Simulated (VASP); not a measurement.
```
HgS
1.0
    0.00000     2.96465     2.96465
    2.96465     0.00000     2.96465
    2.96465     2.96465     0.00000
Hg S
1 1
Direct
  0.00000   0.00000   0.00000
  0.25000   0.25000   0.25000
```

Computed with MS2 meta-GGA, VASP's PBE PAW potentials (set 64) (plane waves; VASP 6.6.1). Run with 520 eV cut-off, 12×12×12 Γ-centred mesh, tetrahedra with Blöchl corrections, potentials Hg S.

Question: Give the energies of bands 2 to 11 at the high-symmetry points, in eV from the Fermi level.

Answer: 
```json
[
 {"band": "2", "Γ": "-6.85", "X": "-6.70", "U": "-6.60", "L": "-6.65", "W": "-6.52"},
 {"band": "3", "Γ": "-6.85", "X": "-6.24", "U": "-6.35", "L": "-6.65", "W": "-6.37"},
 {"band": "4", "Γ": "-6.85", "X": "-6.24", "U": "-6.15", "L": "-5.90", "W": "-6.09"},
 {"band": "5", "Γ": "-5.97", "X": "-5.83", "U": "-5.90", "L": "-5.90", "W": "-6.02"},
 {"band": "6", "Γ": "-5.97", "X": "-5.58", "U": "-5.38", "L": "-5.59", "W": "-5.27"},
 {"band": "7", "Γ": "-0.31", "X": "-4.66", "U": "-4.90", "L": "-5.29", "W": "-4.93"},
 {"band": "8", "Γ": "0.00", "X": "-2.22", "U": "-2.74", "L": "-0.93", "W": "-2.67"},
 {"band": "9", "Γ": "0.00", "X": "-2.22", "U": "-1.79", "L": "-0.93", "W": "-2.23"},
 {"band": "10", "Γ": "0.00", "X": "3.40", "U": "3.52", "L": "1.81", "W": "3.99"},
 {"band": "11", "Γ": "6.34", "X": "3.62", "U": "4.90", "L": "7.00", "W": "5.47"}
]
```

It has no gap at this level: it comes out as a metal or semimetal.

The compound is HgS in the zinc blende structure, metacinnabar; cinnabar is the stable form. It was relaxed first.
